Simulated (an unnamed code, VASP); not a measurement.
**Cross-check of AlN between VASP and the unnamed code**

One calculation is typed for both programs; each brings its own data sets. How far apart do they land? The cell is generated by rule, not measured, and may not be a known phase. The cell is taken from a series of runs on this material, whose earlier steps may have relaxed, scaled, displaced or heated it; both programs get it as it stands.

Method: plane waves, with VASP 6.6.1 beside it; LDA, in the unnamed code.

The structure was built from a prototype and need not be the compound's stable phase.

## 1. The starting structure

Symmetry: Fm-3m, No. 225, cubic system. Conventional cell: a = 4.010 Å, b = 4.010 Å, c = 4.010 Å, α = 90.00°, β = 90.00°, γ = 90.00°. N has 6 Al at 2.01 Å nearest. Nearest to Al lie 6 N at 2.01 Å. Farther neighbours and most contacts between anions are not listed.

Coordinates:

```
N Al
1.0
     4.01023    0.00000    0.00000
     0.00000    4.01023    0.00000
     0.00000    0.00000    4.01023
N Al
4 4
Cartesian
  2.0051 2.0051 2.0051
  0.0000 0.0000 2.0051
  0.0000 2.0051 0.0000
  2.0051 0.0000 0.0000
  0.0000 0.0000 0.0000
  2.0051 2.0051 0.0000
  2.0051 0.0000 2.0051
  0.0000 2.0051 2.0051
```

## 2. The unnamed code: relaxation of cell and atoms, LDA

The unnamed code runs on its PAW soft_1 files.

The relaxed volume is the usual yardstick between codes: in a stiff, nearly cubic crystal its relative difference is about their pressure difference at one cell divided by the bulk modulus.

Input file input.yaml:

```yaml
crystal:
  lattice:
    - [4.0102252509, 0.0, 0.0]
    - [0.0, 4.0102252509, 0.0]
    - [0.0, 0.0, 4.0102252509]
  atoms:
    - { symbol: "N", position: [0.5, 0.5, 0.5] }
    - { symbol: "N", position: [0.0, 0.0, 0.5] }
    - { symbol: "N", position: [0.0, 0.5, 0.0] }
    - { symbol: "N", position: [0.5, 0.0, 0.0] }
    - { symbol: Al, position: [0.0, 0.0, 0.0] }
    - { symbol: Al, position: [0.5, 0.5, 0.0] }
    - { symbol: Al, position: [0.5, 0.0, 0.5] }
    - { symbol: Al, position: [0.0, 0.5, 0.5] }
kpoints:
  mp_grid: { grid: [6, 6, 6] }
hamiltonian:
  xc: lda
  pseudopotentials: { kind: paw, paw: { folder: soft_1 }, xc_functional: pbe }
scf:
  occupations: { method: fixed }
output:
  forces: true
  stress: true
  eigenvalues: true
relax:
  adjacent_minimum: "off"
  f_tol: 0.001
  max_steps: 60
  cell: { stress_tol: 0.01 }
```

Started as:

```console
dft run input.yaml --threads 4 --pin off --max-ram 16384MiB --backend cpu --events-out ev --progress --plain --runs-dir out
```

Numbers of over 12 decimals in the logs are rounded to 6 here.

The program printed:

```text
Engine: dft, aarch64-unknown-linux-gnu
Pseudopotentials: kind: paw
Pseudopotential: N, paw, valence charge 5, recommended cutoff 420 eV (normal), soft_1/N.paw
Pseudopotential: Al, paw, valence charge 3, recommended cutoff 420 eV (normal), soft_1/Al.paw
Functional definition: SPW92
  exchange = slater_x
  correlation = pw_c
Crystal: 8 atoms, lattice volume = 64.492 Å³
Basis set: ecut = 420 eV, 1237 PW (Γ)
Bands: 24, of which v1, the nominal top of the filled ones, is band 16 counted from 1 (15 counted from 0)
Symmetry: 192 space group operations
Space group: Fm-3m (ITA 225), of the structure as read, at distance tolerance 4.0e-5 Å
k-points: 20 of 216
Non-local potential: N, projectors of the file, l = 0: 2, l = 1: 2, l = 2: 1
Non-local potential: Al, projectors of the file, l = 0: 2, l = 1: 2, l = 2: 1
PAW form: soft (Blöchl's): semilocal exchange-correlation on the pseudo side does not see the compensation charge
PAW frozen core: N, regenerated for the run's functional, and the local potential with it (the file was generated under x = pbe(κ = 0.804, μ = 0.219515), c = pbe(β = 0.066725))
PAW frozen core: Al, regenerated for the run's functional, and the local potential with it (the file was generated under x = pbe(κ = 0.804, μ = 0.219515), c = pbe(β = 0.066725))
PAW one-centre angular grid: N, 110 points (default); XC on 64 Gauss nodes
PAW one-centre angular grid: Al, 110 points (default); XC on 64 Gauss nodes
Initial density: superposition of atomic densities (chi_scale 0.1, normalization cell, long waves kept (reshape's long-wave potential 0.00 eV rms))
Initial wavefunctions: pseudopotential atomic-orbital guess
Functional: x = slater, c = lda
SCF iter   1: F=—  HF=-3563.024027 eV  |F-HF|=—  |Δ(HF+E_count)|=         —  Δρ=1.31e-1  dr2=1.23e1  ethr=3.10e-3  ⟨swp⟩=4.3  Hψ=2001  notcnv=0  defer=85
preconditioner: auto → Resta (q_TF=auto, 2.428 Å⁻¹)  ε∞=3.8  [insulator: Δε(μ)=6.715 eV  Ē_g=15.773 eV  n_scr=18 (ndim 8)  ℏωp=26.2 eV  f_vac=0.000  ε∞_Penn≈3.8]
SCF iter   2: F=—  HF=-3558.985524 eV  |F-HF|=—  |Δ(HF+E_count)|=    4.04e0  Δρ=4.16e-2  dr2=6.82e-1  ethr=3.10e-3  ⟨swp⟩=2.6  Hψ=1127  notcnv=0  defer=92
SCF iter   3: F=—  HF=-3558.724103 eV  |F-HF|=—  |Δ(HF+E_count)|=   2.61e-1  Δρ=2.10e-2  dr2=1.62e-1  ethr=2.13e-3  ⟨swp⟩=1.1  Hψ=481  notcnv=0  defer=76
SCF iter   4: F=—  HF=-3558.653494 eV  |F-HF|=—  |Δ(HF+E_count)|=   7.06e-2  Δρ=1.43e-3  dr2=7.74e-4  ethr=5.05e-4  ⟨swp⟩=2.6  Hψ=602  notcnv=0  defer=101
SCF iter   5: F=—  HF=-3558.653292 eV  |F-HF|=—  |Δ(HF+E_count)|=   2.01e-4  Δρ=1.78e-4  dr2=1.63e-5  ethr=2.42e-6  ⟨swp⟩=2.4  Hψ=783  notcnv=0  defer=105
SCF iter   6: F=—  HF=-3558.653285 eV  |F-HF|=—  |Δ(HF+E_count)|=   7.71e-6  Δρ=1.38e-5  dr2=5.52e-8  ethr=3.13e-10  ⟨swp⟩=11.3  Hψ=3148  notcnv=0
SCF iter   7: F=-3558.653285 eV  HF=-3558.653285 eV  |F-HF|=7.14e-11  |Δ(HF+E_count)|=   6.24e-9  Δρ=1.01e-6  dr2=3.31e-10  ethr=1.72e-10  ⟨swp⟩=2.0  Hψ=1305  notcnv=0
SCF 1 converged in 7 iterations: F = -3558.653285 eV  dr2 = 3.31e-10
  greatest PAW one-centre occupation: 0.780 electrons in one spin orbital (limit 2), on the N atom at site 3 (counted from 0), in its partial waves of l = 0
relax step   1: F+E_penalty+E_count = -3558.65328457 eV  Δ(F+E_penalty+E_count) = +0.000e0 eV  max|allowed force component| = 4.671e-29 eV/Å  Δτ_max = 0.0000 Å  P = -0.002 GPa  Ω = 64.492 Å³  (7 SCF iters, dr2 threshold 1.00e-7 eV, accepted)
Initial density: handed on by an earlier stage of this run
Initial wavefunctions: pseudopotential atomic-orbital guess (no wavefunctions were taken with the density)
iter 1 solved again at ethr=2.30e-8 eV; its pass at ethr=3.10e-3 eV (dr2=7.36e-6 eV) is discarded
SCF iter   1: F=—  HF=-3558.653285 eV  |F-HF|=—  |Δ(HF+E_count)|=         —  Δρ=9.90e-7  dr2=3.34e-10  ethr=2.30e-8  ⟨swp⟩=3.6  Hψ=3454  notcnv=0  defer=98
eigensolver tolerance schedule: the retry pair's looser diagonalisation over-reported the residual by 22020.76 of it (diagonalisation noise at 0.20 of the residual, at the tolerance the schedule requests for it); recorded, not acted on — ethr = c·dr2/N_el stays at c = 1.0e-1
preconditioner: auto → Resta (q_TF=auto, 2.428 Å⁻¹)  ε∞=4.1  [insulator: Δε(μ)=4.711 eV  Ē_g=14.811 eV  n_scr=18 (ndim 8)  ℏωp=26.2 eV  f_vac=0.000  ε∞_Penn≈4.1]
SCF iter   2: F=—  HF=-3558.653285 eV  |F-HF|=—  |Δ(HF+E_count)|=   3.63e-7  Δρ=5.59e-7  dr2=1.11e-10  ethr=1.05e-12  ⟨swp⟩=2.6  Hψ=811  notcnv=0  defer=83
SCF iter   3: F=—  HF=-3558.653285 eV  |F-HF|=—  |Δ(HF+E_count)|=  1.14e-11  Δρ=7.60e-8  dr2=3.27e-12  ethr=1.00e-12  ⟨swp⟩=1.0  Hψ=427  notcnv=0  defer=83
SCF iter   4: F=-3558.653285 eV  HF=-3558.653285 eV  |F-HF|=4.55e-13  |Δ(HF+E_count)|=  2.73e-12  Δρ=3.04e-8  dr2=2.04e-13  ethr=1.00e-12  ⟨swp⟩=11.2  Hψ=2571  notcnv=0
SCF 2 converged in 4 iterations: F = -3558.653285 eV  dr2 = 2.04e-13
relax step   2: F+E_penalty+E_count = -3558.65328457 eV  Δ(F+E_penalty+E_count) = -2.501e-11 eV  max|allowed force component| = 4.503e-29 eV/Å  Δτ_max = 0.0000 Å  P = -0.002 GPa  Ω = 64.492 Å³  stress off target by 2.03e-3 GPa  SCF on the basis re-selected at this cell (its energy is not comparable with the rows above)  (4 SCF iters)
basis re-selected at this cell: Δ(F+E_penalty+E_count) = -2.501e-11 eV, ΔP = -0.000 GPa vs the last step (what re-selecting the basis moved, of the pressure what is left beyond the Pulay correction that the steps carried, after the strain that the cell walked since its last selection, with what the two solves' SCF thresholds leave and, on support functions, any second-order correction that the steps lacked; it is no  [...]
SCF converged after 4 iterations
Free energy (F): -3558.653285 eV
Harris-Foulkes:  -3558.653285 eV  (|F-HF|=4.55e-13)
Internal energy: -3558.653285 eV  (E = F + TS)
E sigma→0 (E₀):  -3558.653285 eV
Fermi energy:    11.282123 eV
--- Per-component energies (eV) ---
  E_band       = 155.688251
  E_kinetic    = 643.665808
  E_local      = -615.486018  (includes V_loc(G=0)·N_el)
  E_nonlocal   = 181.893998
  E_hartree    = 241.589057
  E_xc         = -399.119294
  E_vxc        = -436.256629  (∫ρ·V_xc dr)
  E_paw        = -2257.481819  (= ΣΔE_a)
  E_vpaw       = -101.310161  (= ΣTr[D̂ρ^β])
  E_aug_tail   = 0.003138  (compensation charges beyond the density's cutoff)
  E_ewald      = -1354.261196
  E_core_change = 0.543042  (= ΣΔE_core)
  E_smearing   = -0.000000  (= −TS)
  E_closure    = -0.000000  (closes the sum)
  Σ components = -3558.653285   (vs F -3558.653285, Δ=0.00e0)
--- Forces (eV/Å), atoms counted from 1 ---
  atom   1  N     -0.00000000    -0.00000000    -0.00000000
  atom   2  N     -0.00000000     0.00000000     0.00000000
  atom   3  N     -0.00000000    -0.00000000     0.00000000
  atom   4  N     -0.00000000    -0.00000000    -0.00000000
  atom   5  Al     0.00000000     0.00000000     0.00000000
  atom   6  Al     0.00000000    -0.00000000    -0.00000000
  atom   7  Al     0.00000000     0.00000000     0.00000000
  atom   8  Al     0.00000000     0.00000000    -0.00000000
  max |Σ_I F_I| component: 1.54e-28 eV/Å
--- Stress (GPa, compression-positive) ---
       -0.002034      -0.000000      -0.000000
        0.000000      -0.002034       0.000000
        0.000000      -0.000000      -0.002034
  P = ⅓ Tr σ = -0.0020 GPa (-0.020 kbar)
--- Band table (eV; the first three rows and the last of 20) ---
  k-point 0: bands = [... 12 lower, 8.4117, 11.2821, 11.2821, 11.2821, 15.9931, 15.9931, 15.9931, 16.4263, ... 4 higher]
  k-point 1: bands = [... 12 lower, 8.5540, 10.6228, 11.0105, 11.0105, 16.4289, 16.6740, 16.7001, 16.7001, ... 4 higher]
  k-point 2: bands = [... 12 lower, 8.9685, 9.1597, 10.3559, 10.3559, 17.4133, 17.6547, 18.3271, 18.3271, ... 4 higher]
  k-point 19: bands = [... 12 lower, 10.1497, 10.1497, 10.1497, 10.1497, 17.5803, 17.5803, 17.5803, 17.5803, ... 4 higher]
--- Relaxed structure (1 steps of the walk, 1 accepted, 1 SCFs on fresh bases) ---
  F+E_penalty+E_count = -3558.65328457 eV   max|allowed force component| = 4.503e-29 eV/Å   (the final SCF, on the basis selected at the relaxed cell)
  cell:  # Å, volume = 64.4921 Å³
    - [4.0102252509, 0.0, 0.0]
    - [0.0, 4.0102252509, 0.0]
    - [0.0, 0.0, 4.0102252509]
  atoms:
    - { symbol: N, position: [0.500000, 0.500000, 0.500000] }
    - { symbol: N, position: [0.0, 0.0, 0.500000] }
    - { symbol: N, position: [0.0, 0.500000, 0.0] }
    - { symbol: N, position: [0.500000, 0.0, 0.0] }
    - { symbol: Al, position: [0.0, 0.0, 0.0] }
    - { symbol: Al, position: [0.500000, 0.500000, 0.0] }
    - { symbol: Al, position: [0.500000, 0.0, 0.500000] }
    - { symbol: Al, position: [0.0, 0.500000, 0.500000] }
```

Run time: 1.4 s. Hardware: 4 threads of Arm Neoverse V1, shared host; peak memory 0.33 GiB.

Reading the cycles: dr2 is the Hartree energy of the density residual (eV), the measure of convergence; HF is the Harris–Foulkes estimate of the energy, which meets the free energy F at convergence.

(Continued in part 2 of 2.)

[Lines on the potential files, build, host, timing and source positions are cut from VASP's logs without a mark.]

[Logs are printed without paths, hosts, clocks, repeated set-up lines and the standing remarks that a program may print on its own settings, such as how far it seeks lower states.]

[Hosts, paths, dates, database ids (printed as entryN), source tags and the programs' standing remarks are cut or masked in the printed files.]

[VASP runs that did not converge can be left out without a line of their own.]
